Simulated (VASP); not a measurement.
Input:

```
CELL_PARAMETERS angstrom
      1.59830    -2.79630     0.00000
      1.59830     2.79630     0.00000
      0.00000     0.00000     5.17331
ATOMIC_POSITIONS crystal
  Zr 0.33333 0.66667 0.25000
  Zr 0.66667 0.33333 0.75000
```

These are PBE GGA, VASP's PBE PAW potentials (set 64) (plane waves; VASP) values and carry that method's errors. Numerical set-up: 480 eV cut-off, 12×12×8 Γ-centred mesh, first-order Methfessel-Paxton smearing of 0.10 eV, potentials Zr_sv.

Question: Predict the energy per atom (σ→0), pressure, band gap (on the k-mesh) with the smallest direct gap where there is one.

Answer: 
```yaml
band gap (on the k-mesh): none (metal, semimetal or under 0.01 eV)
energy per atom (σ→0): -8518 meV/atom
pressure: 1.20 GPa
```

The compound is Zr in the hcp structure. This cell was strained or had an atom moved on purpose.
